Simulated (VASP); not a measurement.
Given:

```
CELL_PARAMETERS angstrom
     -1.65257     1.65257     1.65257
      1.65257    -1.65257     1.65257
      1.65257     1.65257    -1.65257
ATOMIC_POSITIONS crystal
  Ta 0.00000 0.00000 0.00000
```

All values below come from r2SCAN meta-GGA, VASP's PBE PAW potentials (set 64) (plane waves; VASP 6.6.1). Settings: 480 eV cut-off, 18×18×18 Γ-centred mesh, first-order Methfessel-Paxton smearing of 0.10 eV, potentials Ta_pv.

Stress in GPa, positive for a compressed cell; the cube axes lie along x, y and z, and the ions stay on their sites.

```tsv
strain	σxx	σyy	σzz
none	0.49	0.49	0.49
εxx = +0.5 %, εyy = +0.5 %	-1.74	-1.74	-1.10
εxx = -0.5 %, εyy = -0.5 %	2.87	2.87	2.10
εxx = +1.0 %, εyy = +1.0 %	-3.76	-3.76	-2.72
εxx = -1.0 %, εyy = -1.0 %	5.25	5.25	3.88
εxx = +1.5 %, εyy = +1.5 %	-5.70	-5.70	-4.35
εxx = -1.5 %, εyy = -1.5 %	7.30	7.30	5.47
εxx = +2.0 %, εyy = +2.0 %	-7.55	-7.55	-5.88
εxx = -2.0 %, εyy = -2.0 %	10.21	10.21	7.78
```

**Question.** Fit C11 and C12 to these rows, and predict the stress for εxx = -3.0 %, εyy = -3.0 %.

**Answer.** Least squares on Δσ_i = −C11 ε_i − C12 (ε_j + ε_k) over all components shown gives C11 = 275 GPa and C12 = 167 GPa, and so σxx, σyy, σzz = 13.76, 13.76, 10.54 GPa. The run gave 16.03, 16.03, 11.54 GPa; the difference holds the non-linear terms and numerical noise.

Left out are shears, moved atoms, failed runs and, from the fit, strains over 2.5 %.

The compound is Ta in the bcc structure.
